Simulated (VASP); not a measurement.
A run of VASP 6.6.1 is set up as follows.

File INCAR:

```
ALGO     = Fast           # electronic algorithm
DIPOL    = 0.5 0.5 0.273
EDIFF    = 1E-6           # SCF threshold, eV
ENCUT    = 520            # plane-wave cutoff, eV
GGA      = PE             # functional
IDIPOL   = 3            
ISIF     = 2              # what is computed and relaxed
ISMEAR   = 0              # smearing method
LASPH    = T              # aspherical terms in the spheres
LCHARG   = F              # write CHGCAR
LDIPOL   = T            
LREAL    = F              # projectors in reciprocal space
LWAVE    = F              # write WAVECAR
NBANDS   = 20             # bands
NELM     = 100            # most SCF steps
PREC     = Accurate       # precision mode
SIGMA    = 0.1            # smearing width, eV
```

Contents of KPOINTS:

```
k-points
0
Gamma
  18 18 1
```

The input POSCAR:

```
AlAg2
1.0
    2.7680372220     -0.0000001850      0.0000000000
   -1.3840184508      2.3971906454      0.0000000000
    0.0000000000      0.0000000000     33.7574651968
Al Ag
1 2
Direct
    0.6666666667      0.3333333333      0.2770025446
    0.6666666667      0.3333333333      0.1891709447
    0.3333333333      0.6666666667      0.3542439645
```

Potentials or basis: VASP PAW PBE potentials, release 64 (Al, Ag).

Run with:

```sh
$ cat potpaw_PBE.64/Al/POTCAR potpaw_PBE.64/Ag/POTCAR > POTCAR
$ mpirun -np 1 vasp_std > vasp.out
```

Problem. Predict the largest force.

Solution. 0.221 eV/Å.

Problem. Estimate the band gap on the k mesh.

Solution. None (metal or under the smearing width).

Forces on the atoms (eV/Å):
```
Al   0.000  0.000  0.029
Ag   0.000  0.000  0.192
Ag   0.000  0.000 -0.221
```

The PBE single point behind this (3 atoms in its input) needed 2.9 min of wall time on one MPI rank of AMD EPYC 9R45 (Zen 5). The host was shared, so the time is rough.
